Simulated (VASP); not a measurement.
# LaTiO3 (Pm-3m) in VASP: single point with r2SCAN

Aim: the single point of LaTiO3 with r2SCAN.

Program: VASP 6.6.1. These are calculated values, not measurements. Logs are shortened: lines on timing, memory, paths and dates and some standing lists are left out, and cuts for length are marked.

### Step 1. The cell of the first run

The structure is cubic, space group Pm-3m (No. 221). The conventional cell has a = 4.131 Å, b = 4.131 Å, c = 4.131 Å, α = 90.00°, β = 90.00°, γ = 90.00°. Ti (site symmetry m-3m) has 6 O at 2.07 Å within 2.7 Å. Within 2.7 Å of O (site symmetry 4/mmm) lie 2 Ti at 2.07 Å. La (site symmetry m-3m) has 12 O at 2.92 Å and 8 Ti at 3.58 Å within 3.8 Å.

### Step 2. Single point, r2SCAN, collinear spin

Input file POSCAR:

```
LaTiO3
1.0
    4.1306450900      0.0000000000      0.0000000000
    0.0000000000      4.1306450900      0.0000000000
    0.0000000000      0.0000000000      4.1306450900
Ti O La
1 3 1
Direct
    0.0000000000      0.0000000000      0.0000000000
    0.5000000000      0.0000000000      0.0000000000
    0.0000000000      0.5000000000      0.0000000000
    0.0000000000      0.0000000000      0.5000000000
    0.5000000000      0.5000000000      0.5000000000
```

Input file INCAR.step1:

```
SYSTEM = LaTiO3
  PREC = Accurate
  ENCUT = 520
  ISMEAR = -1
  SIGMA = 0.0683
  LREAL = .FALSE.
  LASPH = .TRUE.
  NELM = 150
  ISPIN = 2
  MAGMOM = 1 0 0 0 0
  LMAXMIX = 6
  NBANDS = 32
  GGA = PE
  ALGO = Normal
  EDIFF = 1E-4
  LWAVE = .TRUE.
  LCHARG = .FALSE.
```

Input file INCAR.step2:

```
SYSTEM = LaTiO3
  PREC = Accurate
  ENCUT = 520
  EDIFF = 1E-6
  ISMEAR = -1
  SIGMA = 0.0683
  LREAL = .FALSE.
  LASPH = .TRUE.
  NELM = 150
  ALGO = Normal
  ISIF = 2
  LWAVE = .FALSE.
  LCHARG = .FALSE.
  ISPIN = 2
  MAGMOM = 1 0 0 0 0
  LORBIT = 11
  LMAXMIX = 6
  METAGGA = R2SCAN
  LMIXTAU = .TRUE.
  NBANDS = 32
  ISTART = 1
```

Input file KPOINTS:

```
regular mesh
0
G
  6 6 6
  0 0 0
```

Potentials or basis: VASP PAW PBE potentials, release 64 (Ti_sv, O, La).

The run is started by

```bash
$ cat potpaw_PBE.64/Ti_sv/POTCAR potpaw_PBE.64/O/POTCAR potpaw_PBE.64/La/POTCAR > POTCAR
$ cp INCAR.step1 INCAR
$ mpirun -np 1 vasp_std > vasp.out
$ cp INCAR.step2 INCAR
$ mpirun -np 1 vasp_std > vasp.out
```

OUTCAR:

```text
SYSTEM = LaTiO3
   PREC = Accurate
   ENCUT = 520
   EDIFF = 1E-6
   ISMEAR = -1
   LREAL = .FALSE.
   LASPH = .TRUE.
   NELM = 150
   ISIF = 2
   ISPIN = 2
   LORBIT = 11
   METAGGA = R2SCAN
   ISTART = 1

 ion  position               nearest neighbor table
   1  0.000  0.000  0.000-   2 2.07   3 2.07   4 2.07   4 2.07   3 2.07   2 2.07
   2  0.500  0.000  0.000-   1 2.07   1 2.07
   3  0.000  0.500  0.000-   1 2.07   1 2.07
   4  0.000  0.000  0.500-   1 2.07   1 2.07
   5  0.500  0.500  0.500-

  LATTYP: Found a simple cubic cell.
 ALAT       =     4.1306450900

  Lattice vectors:

 A1 = (   4.1306450900,   0.0000000000,   0.0000000000)
 A2 = (   0.0000000000,   4.1306450900,   0.0000000000)
 A3 = (   0.0000000000,   0.0000000000,   4.1306450900)

Analysis of symmetry for initial positions (statically):
=====================================================================
 Subroutine PRICEL returns:
 Original cell was already a primitive cell.

 Routine SETGRP: Setting up the symmetry group for a
 simple cubic supercell.

 Subroutine GETGRP returns: Found 48 space group operations
 (whereof 48 operations were pure point group operations)
 out of a pool of 48 trial point group operations.

The static configuration has the point symmetry O_h .

Analysis of symmetry for dynamics (positions and initial velocities):
=====================================================================
 Subroutine PRICEL returns:
 Original cell was already a primitive cell.

 Routine SETGRP: Setting up the symmetry group for a
 simple cubic supercell.

 Subroutine GETGRP returns: Found 48 space group operations
 (whereof 48 operations were pure point group operations)
 out of a pool of 48 trial point group operations.

The dynamic configuration has the point symmetry O_h .

Analysis of structural, dynamic, and magnetic symmetry:
=====================================================================
 Subroutine PRICEL returns:
 Original cell was already a primitive cell.

 Routine SETGRP: Setting up the symmetry group for a
 simple cubic supercell.

 Subroutine GETGRP returns: Found 48 space group operations
 (whereof 48 operations were pure point group operations)
 out of a pool of 48 trial point group operations.

The overall configuration has the point symmetry O_h .

 Subroutine INISYM returns: Found 48 space group operations
 (whereof 48 operations are pure point group operations),
 and found     1 'primitive' translations

----------------------------------------------------------------------------------------

                                     Primitive cell

  volume of cell :      70.4780

  direct lattice vectors                    reciprocal lattice vectors
     4.130645090  0.000000000  0.000000000     0.242092937  0.000000000  0.000000000
     0.000000000  4.130645090  0.000000000     0.000000000  0.242092937  0.000000000
     0.000000000  0.000000000  4.130645090     0.000000000  0.000000000  0.242092937

  length of vectors
     4.130645090  4.130645090  4.130645090     0.242092937  0.242092937  0.242092937

  position of ions in fractional coordinates (direct lattice)
     0.000000000  0.000000000  0.000000000
     0.500000000  0.000000000  0.000000000
     0.000000000  0.500000000  0.000000000
     0.000000000  0.000000000  0.500000000
     0.500000000  0.500000000  0.500000000

  ion indices of the primitive-cell ions
   primitive index   ion index
                 1           1
                 2           2
                 3           3
                 4           4
                 5           5

----------------------------------------------------------------------------------------

 KPOINTS: regular mesh

Automatic generation of k-mesh.
 Grid dimensions read from file:
 generate k-points for:    6    6    6

 Generating k-lattice:

  Cartesian coordinates                     Fractional coordinates (reciprocal lattice)
     0.040348823  0.000000000  0.000000000     0.166666667  0.000000000  0.000000000
     0.000000000  0.040348823  0.000000000     0.000000000  0.166666667  0.000000000
     0.000000000  0.000000000  0.040348823     0.000000000  0.000000000  0.166666667

  Length of vectors
     0.040348823  0.040348823  0.040348823

  Shift w.r.t. Gamma in fractional coordinates (k-lattice)
     0.000000000  0.000000000  0.000000000

 Subroutine IBZKPT returns following result:
 ===========================================

 Found     20 irreducible k-points:

 Following reciprocal coordinates:
            Coordinates               Weight
  0.000000  0.000000  0.000000      1.000000
  0.166667  0.000000  0.000000      6.000000
  0.333333  0.000000  0.000000      6.000000
  0.500000  0.000000  0.000000      3.000000
  0.166667  0.166667  0.000000     12.000000
  0.333333  0.166667  0.000000     24.000000
[... 12 lines left out ...]
  0.500000  0.500000  0.333333      6.000000
  0.500000  0.500000  0.500000      1.000000
   k-points           NKPTS =     20   k-points in BZ     NKDIM =     20   number of bands    NBANDS=     32
   number of dos      NEDOS =    301   number of ions     NIONS =      5
   total plane-waves  NPLWV =  32768
   dimension x,y,z NGX =    32 NGY =   32 NGZ =   32
   dimension x,y,z NGXF=    64 NGYF=   64 NGZF=   64
   ions per type =               1   3   1
   NGX,Y,Z   is equivalent  to a cutoff of  12.88, 12.88, 12.88 a.u.
   NGXF,Y,Z  is equivalent  to a cutoff of  25.76, 25.76, 25.76 a.u.
 SYSTEM =  LaTiO3
   PREC   = accura    normal or accurate (medium, high low for compatibility)
   ISTART =      1    job   : 0-new  1-cont  2-samecut
   ICHARG =      0    charge: 1-file 2-atom 10-const
   ISPIN  =      2    spin polarized calculation?
   LNONCOLLINEAR =      F non collinear calculations
   LSORBIT =      F    spin-orbit coupling
   LASPH  =      T    aspherical Exc in radial PAW
   ENCUT  =  520.0 eV  38.22 Ry    6.18 a.u.   7.68  7.68  7.68*2*pi/ulx,y,z
   NELM   =    150;   NELMIN=  2; NELMDL=  0     # of ELM steps
   EDIFF  = 0.1E-05   stopping-criterion for ELM
   LREAL  =      F    real-space projection
   EDIFFG = 0.1E-04   stopping-criterion for IOM
   NSW    =      0    number of steps for IOM
   IBRION =     -1    ionic relax: 0-MD 1-quasi-New 2-CG
   NFREE  =      0    steps in history (QN), initial steepest desc. (CG)
   ISIF   =      2    stress and relaxation
   ISYM   =      2    0-nonsym 1-usesym 2-fastsym
   POTIM  = 0.5000    time-step for ionic-motion
   TEBEG  =    0.0;   TEEND  =   0.0 temperature during run
   PSTRESS=    0.0 pullay stress
   NELECT =      41.0000    total number of electrons
   NUPDOWN=      -1.0000    fix difference up-down
   EMIN   =  10.00;   EMAX   =-10.00  energy-range for DOS
   EFERMI =   0.00;   METHOD = LEGACY
   ISMEAR =    -1;   SIGMA  =   0.07  broadening in eV -4-tet -1-fermi 0-gaus
   EFERMI_NEDOS =   21; number of points for ismear=-14 and -15
   IALGO  =     38    algorithm
   IMIX   =      4    mixing-type and parameters
     AMIX     =   0.40;   BMIX     =  1.00
     AMIX_MAG =   1.60;   BMIX_MAG =  1.00
  volume/ion in A,a.u.               =      14.10        95.12
  Fermi-wavevector in a.u.,A,eV,Ry     =   1.366632  2.582560 25.411368  1.867683
  Thomas-Fermi vector in A             =   2.492755
   LORBIT       =     11    0 simple, 1 ext, 2 COOP (PROOUT), +10 PAW based schemes
   METAGGA = R2SCAN    functional components
   LHFCALC =     F    Hartree Fock is set to
   AEXX    =    0.0000 exact exchange contribution
   IVDW    =     0    specifies the selected vdW correction
   LEPSILON=     F    determine dielectric tensor
   LRPA    =     F    only Hartree local field effects (RPA)
 spin polarized calculation
  energy-cutoff  :      520.00
  volume of cell :       70.48
 maximum number of plane-waves:      1924
 NGX is ok and might be reduce to    32
   NGX = 15   NGY = 15   NGZ = 15

 number of electron      41.0000022 magnetization      -0.0001707

 number of electron      41.0000022 magnetization       0.0001858

 Free energy of the ion-electron system (eV)
  ---------------------------------------------------
  ext. energy  EPLUGINS =         0.00000000
  ---------------------------------------------------
  free energy    TOTEN  =       -77.43246246 eV

  energy without entropy =      -77.38846410  energy(sigma->0) =      -77.41046328

 E-fermi :   9.0871     XC(G=0): -11.4913

 val. band max:        9.0731850920   @ k =   0.1667   0.1667   0.1667
 cond. band min:       9.1193963255   @ k =   0.1667   0.1667   0.1667
 fundamental gap:      0.0462112335
 Fermi energy:         9.0870553395

 spin component 1

 k-point     1 :       0.0000    0.0000    0.0000
  band No.  band energies     occupation
      1     -51.8585      1.00000
      2     -27.0619      1.00000
      3     -27.0619      1.00000
      4     -27.0619      1.00000
      5     -26.6179      1.00000
      6     -12.1926      1.00000
[... 689 lines left out ...]
     31      10.8235      0.00000
     32      10.8235      0.00000
 Fermi energy:         9.0870553395

 spin component 2

 k-point     1 :       0.0000    0.0000    0.0000
  band No.  band energies     occupation
      1     -51.8585      1.00000
      2     -27.0619      1.00000
      3     -27.0619      1.00000
      4     -27.0619      1.00000
      5     -26.6178      1.00000
      6     -12.1926      1.00000
[... 689 lines left out ...]
     31      10.8235      0.00000
     32      10.8235      0.00000

------------------------ aborting loop because EDIFF is reached ----------------------------------------

  FORCE on cell =-STRESS in cart. coord.  units (eV):
  Direction    XX          YY          ZZ          XY          YZ          ZX
  --------------------------------------------------------------------------------------
  -------------------------------------------------------------------------------------
  Total       -9.1997388     -9.1997388     -9.1997388      0.0000000      0.0000000     -0.0000000
  in kB     -209.1377522   -209.1377522   -209.1377522      0.0000000      0.0000000     -0.0000000
  external PRESSURE =    -209.1377522 kB  Pullay stress =       0.0000000 kB

 VOLUME and BASIS-vectors are now :
 -----------------------------------------------------------------------------
  energy-cutoff  :      520.00
  volume of cell :       70.48
      direct lattice vectors                 reciprocal lattice vectors
     4.130645090  0.000000000  0.000000000     0.242092937  0.000000000  0.000000000
     0.000000000  4.130645090  0.000000000     0.000000000  0.242092937  0.000000000
     0.000000000  0.000000000  4.130645090     0.000000000  0.000000000  0.242092937

 POSITION                                       TOTAL-FORCE (eV/Angst)
 -----------------------------------------------------------------------------------
      0.00000      0.00000      0.00000         0.000000      0.000000      0.000000
      2.06532      0.00000      0.00000         0.000000      0.000000      0.000000
      0.00000      2.06532      0.00000         0.000000      0.000000      0.000000
      0.00000      0.00000      2.06532         0.000000      0.000000      0.000000
      2.06532      2.06532      2.06532         0.000000      0.000000      0.000000
 -----------------------------------------------------------------------------------
    total drift:                                0.000000      0.000000     -0.000000

  FREE ENERGIE OF THE ION-ELECTRON SYSTEM (eV)
  ---------------------------------------------------
  free  energy   TOTEN  =       -77.4324624587 eV

  energy  without entropy=      -77.3884641027  energy(sigma->0) =      -77.41046328

 total charge

# of ion       s       p       d       f       tot
--------------------------------------------------
    1        2.170   6.197   1.739   0.000  10.106
    2        1.561   3.448   0.000   0.000   5.009
    3        1.561   3.448   0.000   0.000   5.009
    4        1.561   3.448   0.000   0.000   5.009
    5        1.965   5.694   0.389   0.202   8.249
--------------------------------------------------
tot          8.816  22.235   2.128   0.202  33.380

 magnetization (x)

# of ion       s       p       d       f       tot
--------------------------------------------------
    1       -0.000   0.000   0.000   0.000   0.000
    2        0.000  -0.000   0.000   0.000  -0.000
    3        0.000  -0.000   0.000   0.000  -0.000
    4        0.000  -0.000   0.000   0.000  -0.000
    5        0.000  -0.000   0.000   0.000   0.000
--------------------------------------------------
tot          0.000  -0.000   0.000   0.000   0.000
```

Run time: 6.9 min. Hardware: 1 thread of Intel Xeon Platinum 8375C at 2.90GHz (Ice Lake), shared host; peak memory 0.27 GiB.

What came out:

```
Free energy                                           : -77.4325 eV
Pressure                                              : -20.9 GPa
Net moment                                            : 0.00 μB per cell
Valence electrons inside the program's atomic spheres : Ti 10.11; O 5.01; La 8.25
```

Caveat: the cell stands under tension; the PAW data sets were made with another functional, which shifts forces and pressure a little; spin-orbit coupling is left out, which moves the levels of the heavy elements; semilocal functionals often make such compounds metallic where correlation or magnetic order opens a gap, which also shifts bond lengths.
